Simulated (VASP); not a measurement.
```
GaSe
1.0
    3.77257     0.00000     0.00000
   -1.88628     3.26714     0.00000
    0.00000     0.00000    16.52561
Ga Se
4 4
Cartesian
  0.01100   2.20106   2.86822
  1.86962   1.09522  13.58418
  1.90688   1.11703  11.16029
  0.01713   2.17589   5.36165
  0.02484   2.15562  10.01121
  1.85626   1.08823   6.52829
  1.88145   1.05915   1.77364
 -0.02204   2.17637  14.81494
```

These are HSE06 screened hybrid, VASP's PBE PAW potentials (set 64) (plane waves; VASP 6.6.1) values and carry that method's errors. Settings: 300 eV cut-off, 4×4×1 Γ-centred mesh, Gaussian smearing of 0.010 eV, potentials Ga_d Se.

What does the run give for the energy per atom (σ→0)?

```
Property                       Result
---------------------  --------------
energy per atom (σ→0)  -4.549 eV/atom
```

Only differences to runs with the same potentials and settings are physical.

The structure comes from a computed database's GaSe entry, a phase known from measurement. The cell was not relaxed at this level, atoms are displaced from their ideal sites. The k-mesh is coarse (spacing up to 0.48 per Å, 2π included), so the numbers may not be converged in it.
